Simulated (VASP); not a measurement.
Calculation: PBE GGA, VASP's PBE PAW potentials (set 64) (plane waves; VASP).

Input for VASP

### INCAR
```
# general
SYSTEM  = Eu
PREC    = Accurate
ENCUT   = 300
LREAL   = .FALSE.
LASPH   = .TRUE.   # aspherical one-centre terms

# electronic loop
EDIFF   = 1E-6   # SCF stop (eV)
NELM    = 100
ALGO    = Normal   # blocked Davidson
LMAXMIX = 6   # l cut-off of mixed one-centre charges

# smearing
ISMEAR  = 0   # Gaussian
SIGMA   = 0.272   # width (eV)

# functional
GGA     = PE

# spin
ISPIN   = 2   # spin-polarised

# ions
ISIF    = 2

# output
LWAVE   = .FALSE.
LCHARG  = .FALSE.
LORBIT  = 11   # lm-projected
```

**POSCAR**
```
Eu
1.0
 -2.2040850000   2.2040850000   2.2040850000
  2.2040850000  -2.2040850000   2.2040850000
  2.2040850000   2.2040850000  -2.2040850000
Eu
1
direct
  0.0000000000   0.0000000000   0.0000000000
```

**KPOINTS**
```
Automatic mesh
0
Gamma
2 2 2
0 0 0
```

POTCAR, in this order: Eu (PBE.64 set). Program: vasp_std. The INCAR's line for the spin-polarised start is left out here.

What VASP printed:

OSZICAR:
```
       N       E                     dE             d eps       ncg     rms          rms(c)
DAV:   1     0.981258292910E+02    0.98126E+02   -0.51556E+03   200   0.168E+03
DAV:   2     0.139650432764E+01   -0.96729E+02   -0.89050E+02   248   0.181E+02
DAV:   3    -0.852221039930E+01   -0.99187E+01   -0.97824E+01   224   0.692E+01
DAV:   4    -0.948767037074E+01   -0.96546E+00   -0.96308E+00   368   0.212E+01
DAV:   5    -0.950177241918E+01   -0.14102E-01   -0.14101E-01   288   0.275E+00    0.258E+01
DAV:   6    -0.131186847969E+02   -0.36169E+01   -0.29039E+00   208   0.115E+01    0.159E+01
DAV:   7    -0.120385374643E+02    0.10801E+01   -0.72179E-01   240   0.734E+00    0.299E+00
DAV:   8    -0.120237278780E+02    0.14810E-01   -0.98920E-02   248   0.283E+00    0.133E+00
DAV:   9    -0.120255963881E+02   -0.18685E-02   -0.11380E-02   296   0.113E+00    0.991E-01
DAV:  10    -0.120252782158E+02    0.31817E-03   -0.25422E-03   264   0.444E-01    0.345E-01
DAV:  11    -0.120252810616E+02   -0.28458E-05   -0.44570E-04   312   0.119E-01    0.997E-02
DAV:  12    -0.120253129581E+02   -0.31897E-04   -0.52367E-05   312   0.489E-02    0.627E-02
DAV:  13    -0.120253239292E+02   -0.10971E-04   -0.11182E-05   264   0.165E-02    0.239E-02
DAV:  14    -0.120253299216E+02   -0.59925E-05   -0.42374E-06   256   0.193E-02    0.108E-02
DAV:  15    -0.120253314916E+02   -0.15699E-05   -0.74072E-07   168   0.804E-03    0.723E-03
DAV:  16    -0.120253312741E+02    0.21748E-06   -0.17110E-07   144   0.540E-03
   1 F= -.12025331E+02 E0= -.11974863E+02  d E =-.100936E+00  mag=     6.8035
```

OUTCAR:
```
------------------------ aborting loop because EDIFF is reached ----------------------------------------
  FORCE on cell =-STRESS in cart. coord.  units (eV):
  Direction    XX          YY          ZZ          XY          YZ          ZX
  --------------------------------------------------------------------------------------
  Total       -2.5948615     -2.5948615     -2.5948615     -0.0000000      0.0000000      0.0000000
  in kB      -97.0688221    -97.0688221    -97.0688221     -0.0000000      0.0000000      0.0000000
  external PRESSURE =     -97.0688221 kB  Pullay stress =       0.0000000 kB
  volume of cell :       42.83
      direct lattice vectors                 reciprocal lattice vectors
    -2.204085000  2.204085000  2.204085000     0.000000000  0.226851505  0.226851505
     2.204085000 -2.204085000  2.204085000     0.226851505  0.000000000  0.226851505
     2.204085000  2.204085000 -2.204085000     0.226851505  0.226851505  0.000000000
 POSITION                                       TOTAL-FORCE (eV/Angst)
 -----------------------------------------------------------------------------------
      0.00000      0.00000      0.00000        -0.000000      0.000000     -0.000000
 -----------------------------------------------------------------------------------
    total drift:                                0.000000      0.000000      0.000000
  FREE ENERGIE OF THE ION-ELECTRON SYSTEM (eV)
  ---------------------------------------------------
  free  energy   TOTEN  =       -12.0253312741 eV

  energy  without entropy=      -11.9243955059  energy(sigma->0) =      -11.97486339

 total charge

# of ion       s       p       d       f       tot
--------------------------------------------------
    1        2.081   5.616   0.409   6.601  14.707

 magnetization (x)

# of ion       s       p       d       f       tot
--------------------------------------------------
    1       -0.008  -0.097   0.045   6.601   6.542
```
(Selected blocks of OUTCAR.)

At this cut-off the stress carries a Pulay error, which pulls relaxed volumes low.  The run starts from 7 μB on Eu, and its one-atom cell allows only ferromagnetic order, whereas the magnetic ground state of bcc Eu is a spin spiral.

The structure comes from a computed database's Eu entry; how it stands against other phases isn't given here. The cell was not relaxed at this level. The k-mesh is coarse (spacing up to 1.01 per Å, 2π included), so the numbers may not be converged in it. The run is one of a series of settings (KPOINTS 2×2×2 Γ-centred mesh against the base run), some of them coarse on purpose.
